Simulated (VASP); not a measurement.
Calculation: PBEsol GGA, VASP's PBE PAW potentials (set 64) (plane waves; VASP).

Input for VASP

KPOINTS:
```
Automatic mesh
0
Gamma
7 7 2
0 0 0
```

INCAR:
```
SYSTEM = Te2W
GGA = PS   ! PBEsol
LASPH = T   ! aspherical one-centre terms
LWAVE = F
ALGO = Normal   ! blocked Davidson
ISMEAR = 0
ENCUT = 400
LCHARG = F
EDIFFG = -0.02   ! ionic stop
IBRION = 2   ! conjugate gradients
SIGMA = 0.05   ! width (eV)
LREAL = F
NSW = 60   ! most ionic steps
ISIF = 3
PREC = Accurate
NELM = 100   ! most electronic steps
LMAXMIX = 6
EDIFF = 1E-6   ! SCF stop (eV)
```

POSCAR:
```
Te2W
1
    3.5030761566     0.0000000000     0.0000000000
   -1.7515380783     3.0337531552    -0.0000000000
   -0.0000000000    -0.0000000000    14.6887319555
Te W
4 2
Direct
  0.3333330000   0.6666670000   0.8732692902
  0.6666670000   0.3333330000   0.1267307098
  0.6666670000   0.3333330000   0.3732692902
  0.3333330000   0.6666670000   0.6267307098
  0.3333330000   0.6666670000   0.2500000000
  0.6666670000   0.3333330000   0.7500000000
```

POTCAR, in this order: Te W_sv (PBE.64 set). Program: vasp_std.

The resulting files:

File OSZICAR:
```
...
DAV:   3    -0.422349160153E+02    0.27600E-01   -0.11543E-01  1108   0.136E+00    0.607E-01
DAV:   4    -0.422293314747E+02    0.55845E-02   -0.21113E-02  1269   0.635E-01    0.508E-01
DAV:   5    -0.422281045965E+02    0.12269E-02   -0.49780E-03  1213   0.400E-01    0.536E-01
DAV:   6    -0.422275347570E+02    0.56984E-03   -0.51895E-03  1247   0.297E-01    0.636E-02
DAV:   7    -0.422274580040E+02    0.76753E-04   -0.74549E-04  1192   0.125E-01    0.944E-02
DAV:   8    -0.422274584035E+02   -0.39955E-06   -0.37798E-05  1147   0.312E-02    0.351E-02
DAV:   9    -0.422274575010E+02    0.90258E-06   -0.28172E-06   922   0.774E-03
   7 F= -.42227458E+02 E0= -.42227458E+02  d E =-.903789E-02
       N       E                     dE             d eps       ncg     rms          rms(c)
DAV:   1    -0.422817277377E+02   -0.54269E-01   -0.20621E+00  1048   0.944E+00    0.188E+00
DAV:   2    -0.422412074477E+02    0.40520E-01   -0.42670E-01  1154   0.366E+00    0.115E+00
DAV:   3    -0.422317506374E+02    0.94568E-02   -0.42481E-02  1130   0.817E-01    0.355E-01
DAV:   4    -0.422299869257E+02    0.17637E-02   -0.63352E-03  1270   0.340E-01    0.296E-01
DAV:   5    -0.422295095037E+02    0.47742E-03   -0.18950E-03  1204   0.243E-01    0.325E-01
DAV:   6    -0.422292906030E+02    0.21890E-03   -0.18252E-03  1240   0.170E-01    0.484E-02
DAV:   7    -0.422292687318E+02    0.21871E-04   -0.23995E-04  1190   0.726E-02    0.558E-02
DAV:   8    -0.422292698087E+02   -0.10769E-05   -0.11815E-05   997   0.178E-02    0.218E-02
DAV:   9    -0.422292705539E+02   -0.74522E-06   -0.84673E-07   594   0.575E-03
   8 F= -.42229271E+02 E0= -.42229271E+02  d E =-.108509E-01
       N       E                     dE             d eps       ncg     rms          rms(c)
DAV:   1    -0.422370699657E+02   -0.78002E-02   -0.21995E-01  1007   0.306E+00    0.620E-01
DAV:   2    -0.422326915209E+02    0.43784E-02   -0.41326E-02  1140   0.111E+00    0.390E-01
DAV:   3    -0.422317758961E+02    0.91562E-03   -0.33805E-03  1130   0.250E-01    0.109E-01
DAV:   4    -0.422314782068E+02    0.29769E-03   -0.99922E-04  1219   0.133E-01    0.778E-02
DAV:   5    -0.422314361342E+02    0.42073E-04   -0.19307E-04  1217   0.729E-02    0.929E-02
DAV:   6    -0.422314344517E+02    0.16824E-05   -0.61827E-05  1216   0.344E-02    0.907E-03
DAV:   7    -0.422314326880E+02    0.17637E-05   -0.12698E-05  1128   0.182E-02    0.107E-02
DAV:   8    -0.422314324637E+02    0.22431E-06   -0.69514E-07   608   0.510E-03
   9 F= -.42231432E+02 E0= -.42231432E+02  d E =-.216191E-02
       N       E                     dE             d eps       ncg     rms          rms(c)
DAV:   1    -0.422877683201E+02   -0.56336E-01   -0.19938E+00  1007   0.920E+00    0.181E+00
DAV:   2    -0.422479810841E+02    0.39787E-01   -0.37018E-01  1132   0.332E+00    0.118E+00
DAV:   3    -0.422398971465E+02    0.80839E-02   -0.29395E-02  1136   0.742E-01    0.330E-01
DAV:   4    -0.422372162791E+02    0.26809E-02   -0.89240E-03  1220   0.398E-01    0.234E-01
DAV:   5    -0.422368235086E+02    0.39277E-03   -0.17483E-03  1225   0.221E-01    0.276E-01
DAV:   6    -0.422368063554E+02    0.17153E-04   -0.59386E-04  1203   0.106E-01    0.274E-02
DAV:   7    -0.422367874462E+02    0.18909E-04   -0.13981E-04  1235   0.599E-02    0.342E-02
DAV:   8    -0.422367868686E+02    0.57759E-06   -0.75023E-06  1020   0.138E-02
  10 F= -.42236787E+02 E0= -.42236787E+02  d E =-.751631E-02
       N       E                     dE             d eps       ncg     rms          rms(c)
DAV:   1    -0.424469183828E+02   -0.21013E+00   -0.81057E+00  1007   0.186E+01    0.354E+00
DAV:   2    -0.422851648467E+02    0.16175E+00   -0.14791E+00  1118   0.664E+00    0.236E+00
DAV:   3    -0.422534221235E+02    0.31743E-01   -0.11252E-01  1122   0.146E+00    0.665E-01
DAV:   4    -0.422426791516E+02    0.10743E-01   -0.35281E-02  1234   0.798E-01    0.454E-01
DAV:   5    -0.422410846112E+02    0.15945E-02   -0.69500E-03  1233   0.448E-01    0.529E-01
DAV:   6    -0.422410098103E+02    0.74801E-04   -0.23985E-03  1210   0.214E-01    0.542E-02
DAV:   7    -0.422409276624E+02    0.82148E-04   -0.62601E-04  1228   0.127E-01    0.701E-02
DAV:   8    -0.422409268765E+02    0.78591E-06   -0.30501E-05  1125   0.292E-02    0.115E-02
DAV:   9    -0.422409259203E+02    0.95616E-06   -0.65612E-06  1106   0.987E-03
  11 F= -.42240926E+02 E0= -.42240926E+02  d E =-.116554E-01
       N       E                     dE             d eps       ncg     rms          rms(c)
DAV:   1    -0.422455551747E+02   -0.46283E-02   -0.17717E-01  1007   0.278E+00    0.558E-01
DAV:   2    -0.422420216725E+02    0.35335E-02   -0.34476E-02  1132   0.102E+00    0.369E-01
DAV:   3    -0.422412622860E+02    0.75939E-03   -0.28415E-03  1122   0.230E-01    0.101E-01
DAV:   4    -0.422410231464E+02    0.23914E-03   -0.81001E-04  1227   0.118E-01    0.727E-02
DAV:   5    -0.422409827083E+02    0.40438E-04   -0.17642E-04  1233   0.702E-02    0.875E-02
DAV:   6    -0.422409796932E+02    0.30151E-05   -0.55554E-05  1224   0.323E-02    0.104E-02
DAV:   7    -0.422409783870E+02    0.13062E-05   -0.11131E-05  1093   0.167E-02    0.108E-02
DAV:   8    -0.422409785729E+02   -0.18590E-06   -0.62279E-07   566   0.466E-03
  12 F= -.42240979E+02 E0= -.42240979E+02  d E =-.117080E-01
       N       E                     dE             d eps       ncg     rms          rms(c)
DAV:   1    -0.422478400937E+02   -0.68617E-02   -0.17708E-01  1013   0.333E+00    0.869E-01
DAV:   2    -0.422432183730E+02    0.46217E-02   -0.24159E-02  1101   0.103E+00    0.178E-01
DAV:   3    -0.422421597405E+02    0.10586E-02   -0.60026E-03  1252   0.306E-01    0.238E-01
DAV:   4    -0.422420012616E+02    0.15848E-03   -0.52796E-04  1178   0.119E-01    0.751E-02
DAV:   5    -0.422418916758E+02    0.10959E-03   -0.41700E-04  1225   0.121E-01    0.732E-02
DAV:   6    -0.422418706402E+02    0.21036E-04   -0.17947E-04  1205   0.603E-02    0.210E-02
DAV:   7    -0.422418643527E+02    0.62875E-05   -0.33649E-05  1210   0.330E-02    0.154E-02
DAV:   8    -0.422418643906E+02   -0.37895E-07   -0.12820E-06   735   0.681E-03
  13 F= -.42241864E+02 E0= -.42241864E+02  d E =-.885818E-03
       N       E                     dE             d eps       ncg     rms          rms(c)
DAV:   1    -0.422418874522E+02   -0.23100E-04   -0.58964E-04  1020   0.192E-01    0.472E-02
DAV:   2    -0.422418719476E+02    0.15505E-04   -0.82379E-05  1100   0.600E-02    0.102E-02
DAV:   3    -0.422418688829E+02    0.30647E-05   -0.18381E-05  1117   0.171E-02    0.151E-02
DAV:   4    -0.422418685781E+02    0.30480E-06   -0.11746E-06   531   0.623E-03
  14 F= -.42241869E+02 E0= -.42241869E+02  d E =-.890005E-03
       N       E                     dE             d eps       ncg     rms          rms(c)
DAV:   1    -0.422418862853E+02   -0.17402E-04   -0.55909E-04  1013   0.188E-01    0.470E-02
DAV:   2    -0.422418697157E+02    0.16570E-04   -0.72903E-05  1109   0.574E-02    0.107E-02
DAV:   3    -0.422418663058E+02    0.34099E-05   -0.16912E-05  1147   0.168E-02    0.133E-02
DAV:   4    -0.422418659214E+02    0.38440E-06   -0.15660E-06   587   0.747E-03
  15 F= -.42241866E+02 E0= -.42241866E+02  d E =-.887348E-03
       N       E                     dE             d eps       ncg     rms          rms(c)
DAV:   1    -0.422428373197E+02   -0.97101E-03   -0.24168E-02  1000   0.110E+00    0.169E-01
DAV:   2    -0.422423284065E+02    0.50891E-03   -0.19528E-03  1163   0.216E-01    0.108E-01
DAV:   3    -0.422422241660E+02    0.10424E-03   -0.18758E-04  1139   0.747E-02    0.427E-02
DAV:   4    -0.422421675817E+02    0.56584E-04   -0.16060E-04  1172   0.643E-02    0.322E-02
DAV:   5    -0.422421669492E+02    0.63252E-06   -0.14784E-05  1174   0.203E-02    0.151E-02
DAV:   6    -0.422421660743E+02    0.87486E-06   -0.18156E-06   727   0.660E-03
  16 F= -.42242166E+02 E0= -.42242166E+02  d E =-.300153E-03
```

File OUTCAR:
```
------------------------ aborting loop because EDIFF is reached ----------------------------------------
  FORCE on cell =-STRESS in cart. coord.  units (eV):
  Direction    XX          YY          ZZ          XY          YZ          ZX
  --------------------------------------------------------------------------------------
  Total        0.0593468      0.0593468     -0.0531433     -0.0000000      0.0000000     -0.0000000
  in kB        0.6394948      0.6394949     -0.5726480     -0.0000000      0.0000000     -0.0000000
  external PRESSURE =       0.2354472 kB  Pullay stress =       0.0000000 kB
  volume of cell :      148.69
      direct lattice vectors                 reciprocal lattice vectors
     3.495706859 -0.000000000  0.000000000     0.286065177  0.165159795 -0.000000000
    -1.747853430  3.027371155 -0.000000000     0.000000000  0.330319590  0.000000000
     0.000000000 -0.000000000 14.049809215    -0.000000000  0.000000000  0.071175344
  FREE ENERGIE OF THE ION-ELECTRON SYSTEM (eV)
  ---------------------------------------------------
  free  energy   TOTEN  =       -42.2421660743 eV

  energy  without entropy=      -42.2421660743  energy(sigma->0) =      -42.24216607

 reached required accuracy - stopping structural energy minimisation
```
(Selected blocks of OUTCAR.)

### CONTCAR
```
Te2W
   1.00000000000000
     3.4957068592783429   -0.0000000000000000    0.0000000000000000
    -1.7478534296391715    3.0273711550883275   -0.0000000000000000
     0.0000000000000000   -0.0000000000000000   14.0498092148709066
  Te              W
     4     2
Direct
     0.3333330000000032    0.6666669999999968    0.8793118548191892
     0.6666669999999968    0.3333330000000032    0.1206881451808109
     0.6666669999999968    0.3333330000000032    0.3793118548191890
     0.3333330000000032    0.6666669999999968    0.6206881451808108
     0.3333330000000032    0.6666669999999968    0.2500000000000000
     0.6666669999999968    0.3333330000000032    0.7500000000000000
```

Energy and stress use the plane-wave basis of the starting cell. Without a dispersion term in the relaxation, distances and binding between the weakly bound layers, chains or molecules are unreliable, and so is what depends on them.

The structure comes from a computed database's Te2W entry (P6_3/mmc); how it stands against other phases isn't given here. This run relaxes it. Symmetry was kept, so distortions that lower it aren't found. The start is the result of an earlier pass.
